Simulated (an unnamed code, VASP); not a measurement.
# Al34Ga20O81 (amorphous 37Ga2O3-63Al2O3 (mol %)): VASP beside the unnamed code, part 2 of 2

Wanted: the spread between two codes on one cell, functional and k mesh. Of the first pair: The structure shown is the start of the unnamed-code relaxation below; VASP solves that cell, so the two are compared at the walk's first step.

VASP 6.6.1 and the unnamed code.

So far. Step 3 (VASP: single point, PBE, start cell, pair 1): The run ends at a pressure of 6.21 GPa, with forces up to 0.39 eV/Å.

**6. VASP: single point, PBE, relaxed atoms in a fixed cell, pair 2**

Level of this step: PBE; plane waves and PAW (Ga_d, Al, O) (VASP).

The same cell, functional and mesh now go to VASP, with its own data sets.

Contents of INCAR:

```
SYSTEM = Al34Ga20O81
PREC = Accurate
ENCUT = 600
EDIFF = 1E-06
NELM = 120
ISMEAR = 0
SIGMA = 0.01
LREAL = Auto
ALGO = Normal
GGA = PE
NBANDS = 518
LORBIT = 11
LWAVE = .FALSE.
LCHARG = .FALSE.
ISIF = 2
LASPH = .TRUE.
GGA_COMPAT = .FALSE.
EFERMI = MIDGAP
```

Contents of POSCAR:

```
Al34Ga20O81
1.0
   11.1198000000     -0.1233900000     -0.0728100000
   -0.1233900000     11.4048700000     -0.0519800000
   -0.0728100000     -0.0519800000     11.0130600000
Ga Al O
20 34 81
Direct
    0.6802300000      0.8297000000      0.4740900000
    0.2436900000      0.6243400000      0.3607100000
    0.3220900000      0.2137300000      0.3825300000
    0.5686000000      0.6130300000      0.8215600000
    0.0954000000      0.4084800000      0.6949900000
    0.8496500000      0.4130700000      0.8429200000
    0.2230100000      0.7745200000      0.1277600000
    0.5283600000      0.9006800000      0.7719300000
    0.7509100000      0.5214600000      0.3192700000
    0.4511300000      0.5793700000      0.0830800000
    0.1527200000      0.4570800000      0.1566500000
    0.3800900000      0.7796200000      0.5157600000
    0.3793700000      0.5196000000      0.6240400000
    0.8629800000      0.1365700000      0.9939300000
    0.4675700000      0.8524300000      0.0517000000
    0.9621500000      0.6474500000      0.2020000000
    0.8678100000      0.7132100000      0.7381900000
    0.7146600000      0.9392400000      0.9564800000
    0.3169600000      0.4333200000      0.8789400000
    0.3247000000      0.2029600000      0.1308100000
    0.9453100000      0.8253000000      0.0049700000
    0.1425700000      0.8849900000      0.4752100000
    0.8526600000      0.3835900000      0.1290700000
    0.0768200000      0.5870300000      0.9184900000
    0.3232100000      0.7304200000      0.8502400000
    0.4349400000      0.2953000000      0.5948700000
    0.1972000000      0.9839800000      0.9924400000
    0.7440400000      0.0231300000      0.6605200000
    0.0256800000      0.9455300000      0.2269500000
    0.6648700000      0.5983300000      0.5505100000
[... 99 atom lines left out ...]
    0.9581400000      0.6618800000      0.9990500000
    0.2848400000      0.8955200000      0.8730900000
    0.8078100000      0.3681100000      0.2831900000
    0.1999300000      0.2656400000      0.4874000000
    0.9017000000      0.6154200000      0.3636100000
    0.5928800000      0.2929600000      0.6081500000
```

Contents of KPOINTS:

```
Automatic mesh
0
Gamma
1 1 1
0 0 0
```

Potentials, in the order of the species: Ga_d, Al and O (PBE family, release 64).

Run with:

```bash
$ export OMP_NUM_THREADS=3
$ mpirun -np 1 vasp_gam
```

Log:

```text
[... set-up lines as in an earlier step ...]
 entering main loop
       N       E                     dE             d eps       ncg     rms          rms(c)
DAV:   1     0.238972995460E+05    0.23897E+05   -0.34167E+05  1036   0.287E+03
DAV:   2     0.538573916708E+04   -0.18512E+05   -0.17467E+05  1036   0.899E+02
DAV:   3    -0.295314496889E+03   -0.56811E+04   -0.52730E+04  1460   0.365E+02
DAV:   4    -0.101139839057E+04   -0.71608E+03   -0.70474E+03  1472   0.138E+02
[...]
DAV:  17    -0.913370446412E+03   -0.84966E-05   -0.10638E-04  1224   0.353E-02    0.631E-03
DAV:  18    -0.913370446538E+03   -0.12630E-06   -0.14099E-05  1216   0.202E-02    0.429E-03
DAV:  19    -0.913370446554E+03   -0.16043E-07   -0.52382E-06   968   0.115E-02
   1 F= -.91337045E+03 E0= -.91337045E+03  d E =0.000000E+00
```

OUTCAR, selected parts (step 6):

```text
  Total       23.8848319     29.4611661     25.3018179      4.0087217      5.1829797      2.8925347
  in kB       27.4042569     33.8022627     29.0300355      4.5994060      5.9466906      3.3187491
  external PRESSURE =      30.0788517 kB  Pullay stress =       0.0000000 kB

 POSITION                                       TOTAL-FORCE (eV/Angst)
 -----------------------------------------------------------------------------------
      7.42713      9.35404      5.12853         0.022146      0.014780      0.004532
      2.60648      7.07170      3.92232        -0.013245     -0.017003      0.002409
      3.52735      2.37794      4.17826        -0.000984      0.000564      0.006963
[...]
9.08857      5.18193     10.90800        -0.014228      0.012981      0.029645
      8.33117      8.81447      0.02745         0.012978     -0.024498      0.008442
      5.78956      9.66775      6.00312        -0.000033      0.021489      0.023508
      4.13298      6.49863      8.97728        -0.011481      0.031430     -0.004246
     10.22113      0.35416      3.37227         0.004093      0.008244     -0.003153
      6.55117      6.27841     10.76726         0.043582     -0.014434      0.024967
      7.79134      9.76829      3.33811         0.002461     -0.000897     -0.034293
      6.03274      6.50215      7.16476         0.020753      0.004520     -0.032071
      8.68484     10.58820      5.78087         0.013793      0.016806      0.007191
     10.93997      7.46253      6.90559         0.034158     -0.003281     -0.022661
[...]
-----------------------------------------------------------------------------------
    total drift:                                0.008765     -0.034849      0.004166

  FREE ENERGIE OF THE ION-ELECTRON SYSTEM (eV)
  ---------------------------------------------------
  free  energy   TOTEN  =      -913.3704465540 eV

  energy  without entropy=     -913.3704465540  energy(sigma->0) =     -913.37044655

[... 1 part as in an earlier step ...]

[... 2 further parts left out ...]
[key lines of the parts left out:]
E-fermi :   5.8395
```

The run ends at a pressure of 3.01 GPa, with forces up to 0.070 eV/Å.

**7. Comparison**

What differs besides the data sets and the points named for the pairs above, as far as they apply: the cutoff is 420 eV in the unnamed code and 600 eV in VASP (PREC = Accurate, projectors in real space). Total energies have different zeros and are not compared.

Compared:

| quantity | unnamed code | VASP | difference |
| --- | --- | --- | --- |
| pressure (GPa) | 3.04 | 3.01 | +0.03 |
| gap on the k mesh (eV) | 2.688 | 2.668 | +0.020 |

The largest component of a force difference here is 60 meV/Å. A gap on the mesh is an upper bound, since the band edges may lie between its points.

**8. Results**

```json
{"r.m.s. force difference (single point, PBE, start cell, pair 1)": "19 meV/Å", "r.m.s. force difference (single point, PBE, relaxed atoms in a fixed cell, pair 2)": "18 meV/Å"}
```

**Reading.** The r.m.s. force difference is 19 meV/Å (single point, PBE, start cell, pair 1), beyond the 12 meV/Å picked in this series as the mark of a large difference. What causes the difference of the single point, PBE, start cell, pair 1 pair stays open here. What causes the difference of the single point, PBE, relaxed atoms in a fixed cell, pair 2 pair stays open here. How closely two codes agree says nothing of how well the functional describes the real material.

[Lines on the potential files, build, host, timing and source positions are cut from VASP's logs without a mark.]

[Logs are printed without paths, hosts, clocks, repeated set-up lines and the standing remarks that a program may print on its own settings, such as how far it seeks lower states.]

[Hosts, paths, dates, database ids (printed as entryN), source tags and the programs' standing remarks are cut or masked in the printed files.]

[VASP runs that did not converge can be left out without a line of their own.]
